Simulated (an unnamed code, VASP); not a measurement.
# MoP2S2 (2H-MoS2 under blue phosphorene, AC): VASP beside the unnamed code, part 2 of 2

Wanted: the spread between two codes on one cell, functional and k mesh. Of the first pair: The structure shown is the start of the unnamed-code relaxation below; VASP solves that cell, so the two are compared at the walk's first step.

VASP 6.6.1 and the unnamed code.

So far: The starting structure; the unnamed code: relaxation, PBE with D3(BJ); VASP: single point, PBE with D3(BJ), start cell, pair 1.

## 3. VASP: single point, PBE with D3(BJ), start cell, pair 1 (continued)

Level of this step: PBE with D3(BJ), no spin polarisation; plane waves and PAW (S, Mo_sv, P) (VASP).

Numbers of over 12 decimals in the logs are rounded to 6 here.

Parts of OUTCAR (step 3):

```text
ion  position               nearest neighbor table
   1  0.333  0.667  0.418-   3 2.48   3 2.48   3 2.48
   2  0.333  0.667  0.488-   3 2.48   3 2.48   3 2.48
   3  0.000  0.000  0.453-   1 2.48   2 2.48   1 2.48   2 2.48   1 2.48   2 2.48
   4  0.333  0.667  0.555-   5 2.24   5 2.24   5 2.24
   5  0.000  0.000  0.582-   4 2.24   4 2.24   4 2.24

  LATTYP: Found a hexagonal cell.
 ALAT       =     3.2300000000
 C/A-ratio  =    14.3042099071

 Subroutine GETGRP returns: Found  6 space group operations
 (whereof  6 operations were pure point group operations)

The static configuration has the point symmetry C_3v.

 Found     19 irreducible k-points:

   k-points           NKPTS =     19   k-points in BZ     NKDIM =     19   number of bands    NBANDS=     24

   dimension x,y,z NGX =    24 NGY =   24 NGZ =  320
   dimension x,y,z NGXF=    48 NGYF=   48 NGZF=  640

   ENCUT  =  400.0 eV  29.40 Ry    5.42 a.u.   5.27  5.27 75.34*2*pi/ulx,y,z

   NELECT =      36.0000    total number of electrons

 k-points in reciprocal lattice and weights: Automatic mesh
   0.00000000  0.00000000  0.00000000       0.007
   0.08333333  0.00000000  0.00000000       0.042
   0.16666667  0.00000000  0.00000000       0.042
   0.25000000  0.00000000  0.00000000       0.042
   0.33333333  0.00000000  0.00000000       0.042
   0.41666667  0.00000000  0.00000000       0.042
   0.50000000  0.00000000  0.00000000       0.021
   0.08333333  0.08333333  0.00000000       0.042
   0.16666667  0.08333333  0.00000000       0.083
[...]
0.33333333  0.25000000  0.00000000       0.083
   0.33333333  0.33333333  0.00000000       0.014

 dipolmoment           0.000000      0.000000     -0.007747 electrons x Angstroem

 average (electrostatic) potential at core
       1 -94.4123       2 -94.4295       3 -84.9058       4 -91.6440       5 -91.6402

 E-fermi :  -2.2757

 k-point     1 :       0.0000    0.0000    0.0000
  band No.  band energies     occupation
    ...
     14      -4.4403      2.00000
     15      -3.8852      2.00000
     16      -3.5898      2.00000
     17      -3.5898      2.00000
     18      -2.8306      1.99997
     19      -0.6037      0.00000
     20      -0.6037      0.00000
     21      -0.4950      0.00000
     22      -0.4950      0.00000
     23       0.4720      0.00000
    ...

 k-point     2 :       0.0833    0.0000    0.0000
  band No.  band energies     occupation
    ...
     14      -4.5208      2.00000
     15      -4.4877      2.00000
     16      -3.8550      2.00000
     17      -3.7878      2.00000
     18      -2.8724      1.99999
     19      -0.7441      0.00000
     20      -0.7099      0.00000
     21      -0.6054      0.00000
     22      -0.4371      0.00000
     23       0.1807      0.00000
    ...

 k-point     3 :       0.1667    0.0000    0.0000
  band No.  band energies     occupation
    ...
     14      -4.9530      2.00000
     15      -4.6214      2.00000
     16      -4.4213      2.00000
     17      -3.7672      2.00000
     18      -3.0451      2.00000
     19      -1.0902      0.00000
     20      -0.8251      0.00000
     21      -0.7885      0.00000
     22      -0.4712      0.00000
     23      -0.0970      0.00000
    ...

 Edisp (eV)   -1.58885

  Total      -3.35807    -3.35807    -3.23021    -0.00000     0.00000     0.00000
  in kB     -12.88836   -12.88836   -12.39766    -0.00000     0.00000     0.00000
  external pressure =      -12.72 kB  Pullay stress =        0.00 kB

  energy-cutoff  :      400.00
  volume of cell :      417.45
      direct lattice vectors                 reciprocal lattice vectors
     3.230000000  0.000000000  0.000000000     0.309597523  0.178746217  0.000000000
    -1.615000000  2.797262000  0.000000000     0.000000000  0.357492434  0.000000000
     0.000000000  0.000000000 46.202598000     0.000000000  0.000000000  0.021643805

 POSITION                                       TOTAL-FORCE (eV/Angst)
 -----------------------------------------------------------------------------------
     -0.00000      1.86484     19.30000        -0.000000     -0.000000      1.458355
     -0.00000      1.86484     22.56260         0.000000     -0.000000     -1.822244
      0.00000      0.00000     20.93130         0.000000      0.000000     -0.065711
     -0.00000      1.86484     25.66260        -0.000000     -0.000000      0.259544
      0.00000      0.00000     26.90260        -0.000000     -0.000000      0.170056
 -----------------------------------------------------------------------------------
    total drift:                                0.000000     -0.000001     -0.000182

  FREE ENERGIE OF THE ION-ELECTRON SYSTEM (eV)
  ---------------------------------------------------
  free  energy   TOTEN  =       -33.8198845100 eV

  energy  without entropy=      -33.8198834023  energy(sigma->0) =      -33.81988396

 vacuum level on the upper side and lower side of the slab         2.608         2.763

 total charge
# of ion       s       p       d       tot
------------------------------------------
    1        1.365   2.296   0.000   3.660
    2        1.371   2.301   0.000   3.672
    3        2.268   6.184   3.818  12.270
    4        1.101   1.370   0.000   2.471
    5        1.095   1.368   0.000   2.464
--------------------------------------------------
tot          7.200  13.518   3.818  24.537

[... 3 further parts left out ...]
```

## 4. Comparison

Known differences besides the potentials themselves: the unnamed code cuts the interaction across the vacuum, VASP repeats the sheet with a dipole correction (LDIPOL); the cutoff is 420 eV in the unnamed code and 400 eV in VASP. Total energies have different zeros and are not compared.

Forces (eV/Å; atoms numbered as in POSCAR):

```tsv
atom	unnamed code x, y, z	VASP x, y, z
S1	0.000, 0.000, 1.454	0.000, 0.000, 1.458
S2	0.000, 0.000, -1.815	0.000, 0.000, -1.822
Mo3	0.000, 0.000, -0.065	0.000, 0.000, -0.066
P4	0.000, 0.000, 0.163	0.000, 0.000, 0.260
P5	0.000, 0.000, 0.263	0.000, 0.000, 0.170
```

The forces differ by 35 meV/Å r.m.s., which is 5.7 % of the r.m.s. force of 0.608 eV/Å (both taken over all components). Where the cell holds vacuum, a pressure given here is an average over it and none of the material.

## 5. The unnamed code: relaxation, PBE with D3(BJ)

This run makes the geometry at which the two programs are then compared.

The structure compared here is the end of the unnamed-code relaxation.

This is the run of step 2 again, met here at its other cell.

## 6. VASP: single point, PBE with D3(BJ), relaxed cell, pair 2

The same cell, functional, mesh and smearing now go to VASP, with its own data sets.

The input, INCAR:

```
SYSTEM = MoP2S2
PREC = Accurate
ENCUT = 400
EDIFF = 1E-06
NELM = 120
ISMEAR = -1
SIGMA = 0.05
LREAL = .FALSE.
ALGO = Normal
GGA = PE
IVDW = 12
NBANDS = 24
LASPH = .TRUE.
LORBIT = 11
LWAVE = .FALSE.
LCHARG = .FALSE.
ISIF = 2
LDIPOL = .TRUE.
IDIPOL = 3
DIPOL = 0.5 0.5 0.499
LVHAR = .TRUE.
GGA_COMPAT = .FALSE.
EFERMI = MIDGAP
NELMDL = -8
KPAR = 2
```

The input, POSCAR:

```
MoP2S2
1.0
    3.1875327972      0.0000000000      0.0000000000
   -1.5937663986      2.7604843778      0.0000000000
    0.0000000000      0.0000000000     46.2025977389
S Mo P
2 1 2
Direct
    0.3333333333      0.6666666667      0.4151313791
    0.3333333333      0.6666666667      0.4824800321
    0.0000000000      0.0000000000      0.4488186259
    0.3333333333      0.6666666667      0.5615487911
    0.0000000000      0.0000000000      0.5888308262
```

The input, KPOINTS:

```
Automatic mesh
0
Gamma
12 12 1
0 0 0
```

PAW data sets: S, Mo_sv and P (PBE family, release 64).

Command:

```sh
> mpirun -np 2 vasp_std
```

What it wrote:

```text
[... set-up lines as in an earlier step ...]
 entering main loop
       N       E                     dE             d eps       ncg     rms          rms(c)
DAV:   1     0.219262678804E+03    0.21926E+03   -0.14401E+04  1216   0.903E+02
DAV:   2    -0.967424621975E+01   -0.22894E+03   -0.22042E+03  1304   0.209E+02
DAV:   3    -0.336411104452E+02   -0.23967E+02   -0.23832E+02  1184   0.666E+01
DAV:   4    -0.341340410256E+02   -0.49293E+00   -0.48901E+00  1272   0.112E+01
[...]
DAV:  26    -0.325049297613E+02   -0.24251E-05   -0.41246E-08   616   0.557E-04    0.310E-04
DAV:  27    -0.325049309505E+02   -0.11892E-05   -0.15772E-08   496   0.374E-04    0.177E-04
DAV:  28    -0.325049316677E+02   -0.71722E-06   -0.14593E-08   504   0.319E-04
   1 F= -.34071504E+02 E0= -.34071504E+02  d E =-.339130E-07
```

From OUTCAR (step 6):

```text
 Edisp (eV)   -1.56657

  Total      -0.21004    -0.21004    -0.27837    -0.00000     0.00000     0.00000
  in kB      -0.82778    -0.82778    -1.09707    -0.00000     0.00000     0.00000
  external pressure =       -0.92 kB  Pullay stress =        0.00 kB

 POSITION                                       TOTAL-FORCE (eV/Angst)
 -----------------------------------------------------------------------------------
     -0.00000      1.84032     19.18015         0.000000     -0.000000      0.010142
     -0.00000      1.84032     22.29183         0.000000      0.000000     -0.010358
      0.00000      0.00000     20.73659         0.000000     -0.000000     -0.000566
     -0.00000      1.84032     25.94501        -0.000000     -0.000000      0.098990
      0.00000      0.00000     27.20551        -0.000000     -0.000000     -0.098208
 -----------------------------------------------------------------------------------
    total drift:                                0.000000     -0.000000     -0.000123

  FREE ENERGIE OF THE ION-ELECTRON SYSTEM (eV)
  ---------------------------------------------------
  free  energy   TOTEN  =       -34.0715036079 eV

  energy  without entropy=      -34.0715035740  energy(sigma->0) =      -34.07150359

[... 1 part as in an earlier step ...]

[... 2 further parts left out ...]
[key lines of the parts left out:]
E-fermi :  -2.2606
```

## 7. Comparison

Both answers:

```tsv
quantity	unnamed code	VASP	difference
gap on the k mesh (eV)	1.462	1.476	-0.014
```

Forces (eV/Å; atoms numbered as in POSCAR):

```tsv
atom	unnamed code x, y, z	VASP x, y, z
S1	0.000, 0.000, 0.002	0.000, 0.000, 0.010
S2	0.000, 0.000, -0.001	0.000, 0.000, -0.010
Mo3	0.000, 0.000, 0.000	0.000, 0.000, -0.001
P4	0.000, 0.000, 0.001	0.000, 0.000, 0.099
P5	0.000, 0.000, -0.001	0.000, 0.000, -0.098
```

The forces differ by 36 meV/Å r.m.s., where the r.m.s. force is 0.001 eV/Å in the unnamed code and 0.036 eV/Å in VASP: the atoms lie near their places of rest in the unnamed code, so a percentage would say little (all taken over all components). A gap on the mesh is an upper bound, since the band edges may lie between its points. Where the cell holds vacuum, a pressure given here is an average over it and none of the material.

## 8. Summary of results

```
r.m.s. force difference (single point, PBE with D3(BJ), start cell, pair 1)   : 5.7 % of the r.m.s. force
r.m.s. force difference (single point, PBE with D3(BJ), relaxed cell, pair 2) : 36 meV/Å
```

The r.m.s. force difference is 36 meV/Å (single point, PBE with D3(BJ), relaxed cell, pair 2), beyond the 12 meV/Å picked in this series as the mark of a large difference. What causes the difference of the single point, PBE with D3(BJ), start cell, pair 1 pair stays open here. What causes the difference of the single point, PBE with D3(BJ), relaxed cell, pair 2 pair stays open here. How closely two codes agree says nothing of how well the functional describes the real material.

[Lines on the potential files, build, host, timing and source positions are cut from VASP's logs without a mark.]

[Logs are printed without paths, hosts, clocks, repeated set-up lines and the standing remarks that a program may print on its own settings, such as how far it seeks lower states.]

[Hosts, paths, dates, database ids (printed as entryN), source tags and the programs' standing remarks are cut or masked in the printed files.]

[VASP runs that did not converge can be left out without a line of their own.]
